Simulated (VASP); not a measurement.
# AlRh in VASP: relaxation of the atoms with LDA

Aim: the relaxation of the atoms of AlRh with LDA.

Everything below comes from runs of VASP 6.6.1. Logs are shortened: lines on timing, memory, paths and dates and some standing lists are left out, and cuts for length are marked.

**1. Starting point**

The cell holds a slab with vacuum, 12 atoms: a = 2.951 Å, b = 4.173 Å, c = 24.432 Å, α = 90.00°, β = 90.00°, γ = 90.00°.

The cell was built by a generator and needn't be a form met in nature.

**2. Relaxation of the atoms, LDA**

The input, INCAR:

```
SYSTEM = AlRh
PREC = Accurate
ENCUT = 520
EDIFF = 1E-7
ISMEAR = 1
SIGMA = 0.1
LREAL = .False.
LASPH = .True.
NELM = 120
ALGO = Normal
ISIF = 2
LWAVE = .False.
LCHARG = .False.
LDIPOL = .True.
IDIPOL = 3
DIPOL = 0.5 0.5 0.500
IBRION = 2
NSW = 90
EDIFFG = -0.01
KPAR = 4
```

The input, KPOINTS:

```
regular mesh
0
Gamma
  13 9 1
  0 0 0
```

The input, POSCAR:

```
AlRh
1.0
    2.9506300000      0.0000000000      0.0000000000
    0.0000000000      4.1728209200      0.0000000000
    0.0000000000      0.0000000000     24.4320719900
Rh Al
6 6
Direct
    0.0000000000      0.0000000000      0.2865086500
    0.0000000000      0.5000000000      0.3719035600
    0.0000000000      0.0000000000      0.4573025500
    0.0000000000      0.5000000000      0.5426974500
    0.0000000000      0.0000000000      0.6280923600
    0.0000000000      0.5000000000      0.7134913500
    0.5000000000      0.5000000000      0.2865086500
    0.5000000000      0.0000000000      0.3719035600
    0.5000000000      0.5000000000      0.4573025500
    0.5000000000      0.0000000000      0.5426974500
    0.5000000000      0.5000000000      0.6280923600
    0.5000000000      0.0000000000      0.7134913500
```

Potentials or basis: VASP PAW LDA potentials, release 64 (Rh_pv, Al).

On the command line:

```
$ cat potpaw_LDA.64/Rh_pv/POTCAR potpaw_LDA.64/Al/POTCAR > POTCAR
$ mpirun -np 4 vasp_std > vasp.out
```

OUTCAR:

```text
SYSTEM = AlRh
   PREC = Accurate
   ENCUT = 520
   EDIFF = 1E-7
   ISMEAR = 1
   LREAL = .False.
   LASPH = .True.
   NELM = 120
   ISIF = 2
   IBRION = 2
   NSW = 90
   EDIFFG = -0.01

 ion  position               nearest neighbor table
   1  0.000  0.000  0.287-   8 2.56   8 2.56   7 2.56   7 2.56   7 2.56   7 2.56   2 2.95   2 2.95

   2  0.000  0.500  0.372-   7 2.56   7 2.56   8 2.56   8 2.56   8 2.56   8 2.56   9 2.56   9 2.56
                             1 2.95   1 2.95   3 2.95   3 2.95
   3  0.000  0.000  0.457-  10 2.56  10 2.56   9 2.56   9 2.56   9 2.56   9 2.56   8 2.56   8 2.56
                             4 2.95   4 2.95   2 2.95   2 2.95
   4  0.000  0.500  0.543-   9 2.56   9 2.56  11 2.56  11 2.56  10 2.56  10 2.56  10 2.56  10 2.56
                             3 2.95   3 2.95   5 2.95   5 2.95
   5  0.000  0.000  0.628-  10 2.56  10 2.56  11 2.56  11 2.56  11 2.56  11 2.56  12 2.56  12 2.56
                             4 2.95   4 2.95   6 2.95   6 2.95
   6  0.000  0.500  0.713-  12 2.56  12 2.56  12 2.56  12 2.56  11 2.56  11 2.56   5 2.95   5 2.95

   7  0.500  0.500  0.287-   2 2.56   2 2.56   1 2.56   1 2.56   1 2.56   1 2.56   8 2.95   8 2.95

   8  0.500  0.000  0.372-   1 2.56   1 2.56   2 2.56   2 2.56   2 2.56   2 2.56   3 2.56   3 2.56
                             7 2.95   7 2.95   9 2.95   9 2.95
   9  0.500  0.500  0.457-   4 2.56   4 2.56   3 2.56   3 2.56   3 2.56   3 2.56   2 2.56   2 2.56
                            10 2.95  10 2.95   8 2.95   8 2.95
  10  0.500  0.000  0.543-   3 2.56   3 2.56   5 2.56   5 2.56   4 2.56   4 2.56   4 2.56   4 2.56
                             9 2.95   9 2.95  11 2.95  11 2.95
  11  0.500  0.500  0.628-   4 2.56   4 2.56   5 2.56   5 2.56   5 2.56   5 2.56   6 2.56   6 2.56
                            10 2.95  10 2.95  12 2.95  12 2.95
  12  0.500  0.000  0.713-   6 2.56   6 2.56   6 2.56   6 2.56   5 2.56   5 2.56  11 2.95  11 2.95

  LATTYP: Found a simple orthorhombic cell.
 ALAT       =     2.9506300000
 B/A-ratio  =     1.4142135476
 C/A-ratio  =     8.2802899686

  Lattice vectors:

 A1 = (   2.9506300000,   0.0000000000,   0.0000000000)
 A2 = (   0.0000000000,   4.1728209200,   0.0000000000)
 A3 = (   0.0000000000,   0.0000000000,  24.4320719900)

Analysis of symmetry for initial positions (statically):
=====================================================================
 Subroutine PRICEL returns:
 Original cell was already a primitive cell.

 Routine SETGRP: Setting up the symmetry group for a
 simple orthorhombic supercell.

 Subroutine GETGRP returns: Found  8 space group operations
 (whereof  4 operations were pure point group operations)
 out of a pool of  8 trial point group operations.
[... 155 lines left out ...]
   IMIX   =      4    mixing-type and parameters
     AMIX     =   0.40;   BMIX     =  1.00
     AMIX_MAG =   1.60;   BMIX_MAG =  1.00
  volume/ion in A,a.u.               =      25.07       169.17
  Fermi-wavevector in a.u.,A,eV,Ry     =   1.163540  2.198771 18.419898  1.353824
  Thomas-Fermi vector in A             =   2.300088
   LORBIT       =      0    0 simple, 1 ext, 2 COOP (PROOUT), +10 PAW based schemes
   GGA     = CA    functional components
   LHFCALC =     F    Hartree Fock is set to
   AEXX    =    0.0000 exact exchange contribution
   IVDW    =     0    specifies the selected vdW correction
   LEPSILON=     F    determine dielectric tensor
   LRPA    =     F    only Hartree local field effects (RPA)
 conjugate gradient relaxation of ions
 non-spin polarized calculation
 Methfessel and Paxton  Order N= 1 SIGMA  =   0.10
  energy-cutoff  :      520.00
  volume of cell :      300.82
 maximum number of plane-waves:      8181
 NGX is ok and might be reduce to    24
   NGX = 11   NGY = 15   NGZ = 91

--------------------------------------- Ionic step        1  -------------------------------------------

 number of electron     107.9999998 magnetization

 Free energy of the ion-electron system (eV)
  ---------------------------------------------------
  ext. energy  EPLUGINS =         0.00000000
  ---------------------------------------------------
  free energy    TOTEN  =       -87.16002493 eV

  energy without entropy =      -87.15841310  energy(sigma->0) =      -87.15948765

------------------------ aborting loop because EDIFF is reached ----------------------------------------

  FORCE on cell =-STRESS in cart. coord.  units (eV):
  Direction    XX          YY          ZZ          XY          YZ          ZX
  --------------------------------------------------------------------------------------
  -------------------------------------------------------------------------------------
  Total       -6.3312358     -5.0181065     -1.6780072      0.0000000      0.0000000      0.0000000
  in kB      -33.7205208    -26.7267197     -8.9371616      0.0000000      0.0000000      0.0000000
  external PRESSURE =     -23.1281340 kB  Pullay stress =       0.0000000 kB
[... 355 lines left out ...]
--------------------------------------- Ionic step        9  -------------------------------------------

 number of electron     107.9999975 magnetization

 dipolmoment           0.000000      0.000000      0.001174 electrons x Angstroem

 Free energy of the ion-electron system (eV)
  ---------------------------------------------------
  ext. energy  EPLUGINS =         0.00000000
  ---------------------------------------------------
  free energy    TOTEN  =       -87.37669538 eV

  energy without entropy =      -87.38017368  energy(sigma->0) =      -87.37785481

 E-fermi :   3.3967     XC(G=0):  -7.5493

 val. band max:        3.3804936683   @ k =   0.3846   0.1111   0.0000
 cond. band min:       3.4257534716   @ k =   0.2308   0.0000   0.0000
 fundamental gap:      0.0452598033
 Fermi energy:         3.3967191587

 k-point     1 :       0.0000    0.0000    0.0000
  band No.  band energies     occupation
      1     -43.0462      2.00000
      2     -43.0289      2.00000
      3     -42.9719      2.00000
      4     -42.9563      2.00000
      5     -42.9158      2.00000
      6     -42.9011      2.00000
[... 1597 lines left out ...]
     63       8.5606      0.00000
     64       8.7357      0.00000

 [... further k-points ...]

------------------------ aborting loop because EDIFF is reached ----------------------------------------

 vacuum level on the upper side and lower side of the slab       (xc-potential included)        -0.121        -0.138

  FORCE on cell =-STRESS in cart. coord.  units (eV):
  Direction    XX          YY          ZZ          XY          YZ          ZX
  --------------------------------------------------------------------------------------
  -------------------------------------------------------------------------------------
  Total       -6.8460864     -5.2560036     -0.0391077      0.0000000      0.0000000      0.0000000
  in kB      -36.4626439    -27.9937727     -0.2082898      0.0000000      0.0000000      0.0000000
  external PRESSURE =     -21.5549022 kB  Pullay stress =       0.0000000 kB
[... 27 lines left out ...]
  FREE ENERGIE OF THE ION-ELECTRON SYSTEM (eV)
  ---------------------------------------------------
  free  energy   TOTEN  =       -87.3766953835 eV

  energy  without entropy=      -87.3801736757  energy(sigma->0) =      -87.37785481

 reached required accuracy - stopping structural energy minimisation

 vacuum level on the upper side and lower side of the slab         8.426         8.409
```

CONTCAR:

```text
AlRh
   1.00000000000000
     2.9506299999999999    0.0000000000000000    0.0000000000000000
     0.0000000000000000    4.1728209200000004    0.0000000000000000
     0.0000000000000000    0.0000000000000000   24.4320719900000007
  Rh              Al
     6     6
Direct
     0.0000000000000000    0.0000000000000000    0.2904076416242292
     0.0000000000000000    0.5000000000000000    0.3736110761962414
     0.0000000000000000    0.0000000000000000    0.4575626158476255
     0.0000000000000000    0.5000000000000000    0.5424373841523745
     0.0000000000000000    0.0000000000000000    0.6263848438037550
     0.0000000000000000    0.5000000000000000    0.7095923583757708
     0.5000000000000000    0.5000000000000000    0.2825374246308007
     0.5000000000000000    0.0000000000000000    0.3708811120550867
     0.5000000000000000    0.5000000000000000    0.4570893792320668
     0.5000000000000000    0.0000000000000000    0.5429106207679332
     0.5000000000000000    0.5000000000000000    0.6291148079449096
     0.5000000000000000    0.0000000000000000    0.7174625753691993

  0.00000000E+00  0.00000000E+00  0.00000000E+00
  0.00000000E+00  0.00000000E+00  0.00000000E+00
  0.00000000E+00  0.00000000E+00  0.00000000E+00
  0.00000000E+00  0.00000000E+00  0.00000000E+00
  0.00000000E+00  0.00000000E+00  0.00000000E+00
  0.00000000E+00  0.00000000E+00  0.00000000E+00
  0.00000000E+00  0.00000000E+00  0.00000000E+00
  0.00000000E+00  0.00000000E+00  0.00000000E+00
  0.00000000E+00  0.00000000E+00  0.00000000E+00
  0.00000000E+00  0.00000000E+00  0.00000000E+00
  0.00000000E+00  0.00000000E+00  0.00000000E+00
  0.00000000E+00  0.00000000E+00  0.00000000E+00
```

It took 13 min on 4 MPI ranks of Intel Xeon 6975P-C (Granite Rapids), shared host; peak memory 0.64 GiB.

What came out:

* Free energy: -87.3767 eV
* Energy gained by relaxing: 18.1 meV/atom
* Ionic steps: 9
* Largest force after relaxing: 0.009 eV/Å
* Band gap on the k mesh: none (metal or under the smearing width)

Forces on the atoms (eV/Å):
```
Rh   0.000  0.000  0.001
Rh   0.000  0.000 -0.009
Rh   0.000  0.000 -0.005
Rh   0.000  0.000  0.005
Rh   0.000  0.000  0.009
Rh   0.000  0.000 -0.001
Al   0.000  0.000  0.002
Al   0.000  0.000  0.002
Al   0.000  0.000  0.001
Al   0.000  0.000 -0.001
Al   0.000  0.000 -0.002
Al   0.000  0.000 -0.002
```

Step by step:
| step | energy change (eV) | largest force (eV/Å) | pressure (GPa) |
| --- | --- | --- | --- |
| 1 | 0.0000 | 1.0497 | -2.31 |
| 2 | -0.1688 | 0.4460 | -2.14 |
| 3 | -0.1964 | 0.2830 | -1.94 |
| 4 | -0.2093 | 0.1486 | -2.04 |
| 5 | -0.2142 | 0.1297 | -2.14 |
| 6 | -0.2161 | 0.0628 | -2.15 |
| 7 | -0.2161 | 0.0638 | -2.15 |
| 8 | -0.2165 | 0.0290 | -2.15 |
| 9 | -0.2167 | 0.0089 | -2.16 |

Final structure:
```cif
data_structure
_symmetry_space_group_name_H-M 'P 1'
_symmetry_Int_Tables_number 1
_cell_length_a 2.9506
_cell_length_b 4.1728
_cell_length_c 24.4321
_cell_angle_alpha 90.000
_cell_angle_beta 90.000
_cell_angle_gamma 90.000
_cell_volume 300.82
loop_
_atom_site_label
_atom_site_type_symbol
_atom_site_fract_x
_atom_site_fract_y
_atom_site_fract_z
_atom_site_occupancy
Rh1 Rh 0.00000 0.00000 0.29041 1
Rh2 Rh 0.00000 0.50000 0.37361 1
Rh3 Rh 0.00000 0.00000 0.45756 1
Rh4 Rh 0.00000 0.50000 0.54244 1
Rh5 Rh 0.00000 0.00000 0.62638 1
Rh6 Rh 0.00000 0.50000 0.70959 1
Al1 Al 0.50000 0.50000 0.28254 1
Al2 Al 0.50000 0.00000 0.37088 1
Al3 Al 0.50000 0.50000 0.45709 1
Al4 Al 0.50000 0.00000 0.54291 1
Al5 Al 0.50000 0.50000 0.62911 1
Al6 Al 0.50000 0.00000 0.71746 1
```
